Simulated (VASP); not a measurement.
# AsP in VASP: further runs

Runs on AsP. Level: PBE+D3(BJ). Tasks: single point.

All numbers are computed with VASP 6.6.1; they aren't measurements. Logs are shortened: lines on timing, memory, paths and dates and some standing lists are left out, and cuts for length are marked.

## 1. Starting point

The cell holds a slab with vacuum, 4 atoms: a = 3.424 Å, b = 3.424 Å, c = 20.148 Å, α = 90.00°, β = 90.00°, γ = 120.00°.

The cell was built by a generator and needn't be a form met in nature.

## 2. Single point, PBE+D3(BJ)

INCAR reads:

```
ALGO = Fast
DIPOL = 0.5 0.5 0.371
EDIFF = 1E-6
ENCUT = 520
GGA = PE
IDIPOL = 3
ISIF = 2
ISMEAR = 0
IVDW = 12
LASPH = True
LCHARG = False
LDIPOL = True
LREAL = False
LWAVE = False
NBANDS = 18
NELM = 100
PREC = Accurate
SIGMA = 0.05
```

KPOINTS reads:

```
k-points
0
Gamma
  9 9 1
```

POSCAR reads:

```
AsP
1.0
    3.4237194663      0.0000000000      0.0000000000
   -1.7118597331      2.9650280332      0.0000000000
    0.0000000000      0.0000000000     20.1478163152
P As
2 2
Direct
    0.3333333333      0.6666666667      0.2890590259
    1.3333333333      0.6666666667      0.5180619156
    0.6666666667      0.3333333333      0.2233492667
    1.0000000000      1.0000000000      0.4523521564
```

Potentials or basis: VASP PAW PBE potentials, release 64 (P, As).

The run is started by

```bash
> cat potpaw_PBE.64/P/POTCAR potpaw_PBE.64/As/POTCAR > POTCAR
> mpirun -np 1 vasp_std > vasp.out
```

OUTCAR:

```text
EDIFF = 1E-6
   ENCUT = 520
   GGA = PE
   ISIF = 2
   ISMEAR = 0
   IVDW = 12
   LASPH = True
   LREAL = False
   NELM = 100
   PREC = Accurate
 IVDW          = 12

 ion  position               nearest neighbor table
   1  0.333  0.667  0.289-   3 2.38   3 2.38   3 2.38
   2  0.333  0.667  0.518-   4 2.38   4 2.38   4 2.38
   3  0.667  0.333  0.223-   1 2.38   1 2.38   1 2.38
   4  0.000  0.000  0.452-   2 2.38   2 2.38   2 2.38

  LATTYP: Found a hexagonal cell.
 ALAT       =     3.4237194663
 C/A-ratio  =     5.8847742969

  Lattice vectors:

 A1 = (   3.4237194663,   0.0000000000,   0.0000000000)
 A2 = (  -1.7118597331,   2.9650280332,   0.0000000000)
 A3 = (   0.0000000000,   0.0000000000,  20.1478163152)

Analysis of symmetry for initial positions (statically):
=====================================================================
 Subroutine PRICEL returns:
 Original cell was already a primitive cell.

 Routine SETGRP: Setting up the symmetry group for a
 hexagonal supercell.

 Subroutine GETGRP returns: Found  6 space group operations
 (whereof  6 operations were pure point group operations)
 out of a pool of 24 trial point group operations.

The static configuration has the point symmetry C_3v.

Analysis of symmetry for dynamics (positions and initial velocities):
=====================================================================
 Subroutine PRICEL returns:
 Original cell was already a primitive cell.

 Routine SETGRP: Setting up the symmetry group for a
 hexagonal supercell.

 Subroutine GETGRP returns: Found  6 space group operations
 (whereof  6 operations were pure point group operations)
 out of a pool of 24 trial point group operations.

The dynamic configuration has the point symmetry C_3v.

 Subroutine INISYM returns: Found  6 space group operations
 (whereof  6 operations are pure point group operations),
 and found     1 'primitive' translations

----------------------------------------------------------------------------------------

                                     Primitive cell

  volume of cell :     204.5290

  direct lattice vectors                    reciprocal lattice vectors
     3.423719466  0.000000000  0.000000000     0.292080005  0.168632470  0.000000000
    -1.711859733  2.965028033  0.000000000     0.000000000  0.337264939  0.000000000
     0.000000000  0.000000000 20.147816315     0.000000000  0.000000000  0.049633170

  length of vectors
     3.423719466  3.423719466 20.147816315     0.337264939  0.337264939  0.049633170

  position of ions in fractional coordinates (direct lattice)
     0.333333333  0.666666667  0.289059026
     0.333333333  0.666666667  0.518061916
     0.666666667  0.333333333  0.223349267
     0.000000000  0.000000000  0.452352156

  ion indices of the primitive-cell ions
   primitive index   ion index
                 1           1
                 2           2
                 3           3
                 4           4

----------------------------------------------------------------------------------------

 KPOINTS: k-points

Automatic generation of k-mesh.
 Grid dimensions read from file:
 generate k-points for:    9    9    1

 Generating k-lattice:

  Cartesian coordinates                     Fractional coordinates (reciprocal lattice)
     0.032453334  0.018736941  0.000000000     0.111111111  0.000000000  0.000000000
     0.000000000  0.037473882  0.000000000     0.000000000  0.111111111  0.000000000
     0.000000000  0.000000000  0.049633170     0.000000000  0.000000000  1.000000000

  Length of vectors
     0.037473882  0.037473882  0.049633170

  Shift w.r.t. Gamma in fractional coordinates (k-lattice)
     0.000000000  0.000000000  0.000000000

 Subroutine IBZKPT returns following result:
 ===========================================

 Found     12 irreducible k-points:

 Following reciprocal coordinates:
            Coordinates               Weight
  0.000000  0.000000  0.000000      1.000000
  0.111111  0.000000  0.000000      6.000000
  0.222222  0.000000  0.000000      6.000000
  0.333333  0.000000  0.000000      6.000000
  0.444444  0.000000  0.000000      6.000000
  0.111111  0.111111  0.000000      6.000000
  0.222222  0.111111  0.000000     12.000000
  0.333333  0.111111  0.000000     12.000000
  0.444444  0.111111  0.000000      6.000000
  0.222222  0.222222  0.000000      6.000000
  0.333333  0.222222  0.000000     12.000000
  0.333333  0.333333  0.000000      2.000000
   k-points           NKPTS =     12   k-points in BZ     NKDIM =     12   number of bands    NBANDS=     18
   number of dos      NEDOS =    301   number of ions     NIONS =      4
   total plane-waves  NPLWV = 117600
   dimension x,y,z NGX =    28 NGY =   28 NGZ =  150
   dimension x,y,z NGXF=    56 NGYF=   56 NGZF=  300
   ions per type =               2   2
   NGX,Y,Z   is equivalent  to a cutoff of  13.60, 13.60, 12.38 a.u.
   NGXF,Y,Z  is equivalent  to a cutoff of  27.19, 27.19, 24.75 a.u.
 SYSTEM =  unknown system
   PREC   = accura    normal or accurate (medium, high low for compatibility)
   ISTART =      0    job   : 0-new  1-cont  2-samecut
   ICHARG =      2    charge: 1-file 2-atom 10-const
   ISPIN  =      1    spin polarized calculation?
   LNONCOLLINEAR =      F non collinear calculations
   LSORBIT =      F    spin-orbit coupling
   LASPH  =      T    aspherical Exc in radial PAW
   ENCUT  =  520.0 eV  38.22 Ry    6.18 a.u.   6.37  6.37 37.46*2*pi/ulx,y,z
   NELM   =    100;   NELMIN=  2; NELMDL= -5     # of ELM steps
   EDIFF  = 0.1E-05   stopping-criterion for ELM
   LREAL  =      F    real-space projection
   EDIFFG = 0.1E-04   stopping-criterion for IOM
   NSW    =      0    number of steps for IOM
   IBRION =     -1    ionic relax: 0-MD 1-quasi-New 2-CG
   NFREE  =      0    steps in history (QN), initial steepest desc. (CG)
   ISIF   =      2    stress and relaxation
   ISYM   =      2    0-nonsym 1-usesym 2-fastsym
   POTIM  = 0.5000    time-step for ionic-motion
   TEBEG  =    0.0;   TEEND  =   0.0 temperature during run
   PSTRESS=    0.0 pullay stress
   NELECT =      20.0000    total number of electrons
   NUPDOWN=      -1.0000    fix difference up-down
   EMIN   =  10.00;   EMAX   =-10.00  energy-range for DOS
   EFERMI =   0.00;   METHOD = LEGACY
   ISMEAR =     0;   SIGMA  =   0.05  broadening in eV -4-tet -1-fermi 0-gaus
   EFERMI_NEDOS =   21; number of points for ismear=-14 and -15
   IALGO  =     68    algorithm
   IMIX   =      4    mixing-type and parameters
     AMIX     =   0.40;   BMIX     =  1.00
     AMIX_MAG =   1.60;   BMIX_MAG =  1.00
  volume/ion in A,a.u.               =      51.13       345.06
  Fermi-wavevector in a.u.,A,eV,Ry     =   0.754223  1.425275  7.739708  0.568853
  Thomas-Fermi vector in A             =   1.851842
   LORBIT       =      0    0 simple, 1 ext, 2 COOP (PROOUT), +10 PAW based schemes
   GGA     = PE    functional components
   LHFCALC =     F    Hartree Fock is set to
   AEXX    =    0.0000 exact exchange contribution
   IVDW    =    12    specifies the selected vdW correction
   LEPSILON=     F    determine dielectric tensor
   LRPA    =     F    only Hartree local field effects (RPA)
 non-spin polarized calculation
 RMM-DIIS sequential band-by-band and
 Gauss-broadening in eV      SIGMA  =   0.05
  energy-cutoff  :      520.00
  volume of cell :      204.53
 maximum number of plane-waves:      5551
 NGX is ok and might be reduce to    28
   NGX = 13   NGY = 13   NGZ = 75

 number of electron      20.0000001 magnetization

 dipolmoment           0.000000      0.000000      0.043026 electrons x Angstroem

 Free energy of the ion-electron system (eV)
  ---------------------------------------------------
  ext. energy  EPLUGINS =         0.00000000
  ---------------------------------------------------
  free energy    TOTEN  =       -19.84393755 eV

  energy without entropy =      -19.84393755  energy(sigma->0) =      -19.84393755

 E-fermi :  -0.8454     XC(G=0):  -4.7022

 val. band max:       -1.1325970126   @ k =   0.1111   0.1111   0.0000
 cond. band min:      -0.0497932047   @ k =   0.3333   0.0000   0.0000
 fundamental gap:      1.0828038079
 Fermi energy:        -0.8453633588

 k-point     1 :       0.0000    0.0000    0.0000
  band No.  band energies     occupation
      1     -15.5534      2.00000
      2     -15.2363      2.00000
      3      -8.7266      2.00000
      4      -7.9727      2.00000
      5      -2.7738      2.00000
      6      -1.6893      2.00000
[... 10 lines left out ...]
     17       3.3925      0.00000
     18       4.1327      0.00000

 k-point     2 :       0.1111    0.0000    0.0000
  band No.  band energies     occupation
      1     -15.3697      2.00000
      2     -15.0529      2.00000
      3      -8.6311      2.00000
      4      -7.9130      2.00000
      5      -3.1138      2.00000
      6      -2.8532      2.00000
[... 10 lines left out ...]
     17       3.6540      0.00000
     18       4.3334      0.00000

 k-point     3 :       0.2222    0.0000    0.0000
  band No.  band energies     occupation
      1     -14.8274      2.00000
      2     -14.5112      2.00000
      3      -8.5092      2.00000
      4      -7.9552      2.00000
      5      -4.9833      2.00000
      6      -4.5941      2.00000
[... 10 lines left out ...]
     17       4.2298      0.00000
     18       4.9497      0.00000

 k-point     4 :       0.3333    0.0000    0.0000
  band No.  band energies     occupation
      1     -13.9659      2.00000
      2     -13.6515      2.00000
      3      -9.1177      2.00000
      4      -8.7834      2.00000
      5      -5.7775      2.00000
      6      -5.1705      2.00000
[... 123 lines left out ...]
      4      -9.1522      2.00000
      5      -5.3305      2.00000
      6      -5.3076      2.00000
[... 10 lines left out ...]
     17       5.4129      0.00000
     18       5.8439      0.00000

 k-point    11 :       0.3333    0.2222    0.0000
  band No.  band energies     occupation
      1     -12.4669      2.00000
      2     -12.1607      2.00000
      3     -10.5430      2.00000
      4     -10.2318      2.00000
      5      -6.0598      2.00000
      6      -5.7472      2.00000
[... 10 lines left out ...]
     17       5.7485      0.00000
     18       6.1522      0.00000

 k-point    12 :       0.3333    0.3333    0.0000
  band No.  band energies     occupation
      1     -11.7364      2.00000
      2     -11.4431      2.00000
      3     -11.1866      2.00000
      4     -10.8601      2.00000
      5      -6.5627      2.00000
      6      -6.2494      2.00000
[... 10 lines left out ...]
     17       6.8006      0.00000
     18       6.9281      0.00000

------------------------ aborting loop because EDIFF is reached ----------------------------------------

 vacuum level on the upper side and lower side of the slab       (xc-potential included)         0.216        -0.495

 Edisp (eV)   -1.07469

 E8    (eV) :    -0.4463

  FORCE on cell =-STRESS in cart. coord.  units (eV):
  Direction    XX          YY          ZZ          XY          YZ          ZX
  --------------------------------------------------------------------------------------
  -------------------------------------------------------------------------------------
  Total       0.14005     0.14005    -0.28098     0.00000     0.00000     0.00000
  in kB       1.09711     1.09711    -2.20109     0.00000     0.00000     0.00000
  external pressure =       -0.00 kB  Pullay stress =        0.00 kB

 VOLUME and BASIS-vectors are now :
 -----------------------------------------------------------------------------
  energy-cutoff  :      520.00
  volume of cell :      204.53
      direct lattice vectors                 reciprocal lattice vectors
     3.423719466  0.000000000  0.000000000     0.292080005  0.168632470  0.000000000
    -1.711859733  2.965028033  0.000000000     0.000000000  0.337264939  0.000000000
     0.000000000  0.000000000 20.147816315     0.000000000  0.000000000  0.049633170

 POSITION                                       TOTAL-FORCE (eV/Angst)
 -----------------------------------------------------------------------------------
     -0.00000      1.97669      5.82391         0.000000     -0.000000      0.060398
     -0.00000      1.97669     10.43782         0.000000      0.000000      0.010161
      1.71186      0.98834      4.50000        -0.000000      0.000000      0.016585
      0.00000      0.00000      9.11391        -0.000000      0.000000     -0.087145
 -----------------------------------------------------------------------------------
    total drift:                                0.000000     -0.000000     -0.000255

  FREE ENERGIE OF THE ION-ELECTRON SYSTEM (eV)
  ---------------------------------------------------
  free  energy   TOTEN  =       -20.9186281731 eV

  energy  without entropy=      -20.9186281731  energy(sigma->0) =      -20.91862817

 vacuum level on the upper side and lower side of the slab         4.492         3.780
```

It took 67 s on 1 thread of AMD EPYC 7R13 (Zen 3), shared host; peak memory 0.31 GiB.

Results:

| Quantity | Value |
| --- | --- |
| Free energy | -20.9186 eV |
| Largest force | 0.087 eV/Å |
| Band gap on the k mesh | 1.08 eV, indirect (least direct gap 1.76 eV) |
| Dispersion energy per atom | -0.269 eV |

Forces in eV/Å, atoms in the order of the input:
```
P    0.000  0.000  0.060
P    0.000  0.000  0.010
As   0.000  0.000  0.017
As   0.000  0.000 -0.087
```

Levels at points of the mesh, in eV from the valence-band top:
| k point | band 8 | band 9 | band 10 | band 11 | band 12 | band 13 |
| --- | --- | --- | --- | --- | --- | --- |
| (0.00, 0.00, 0.00) | -0.25 | -0.25 | -0.08 | 2.32 | 2.81 | 3.21 |

[end of part 1 of 2]
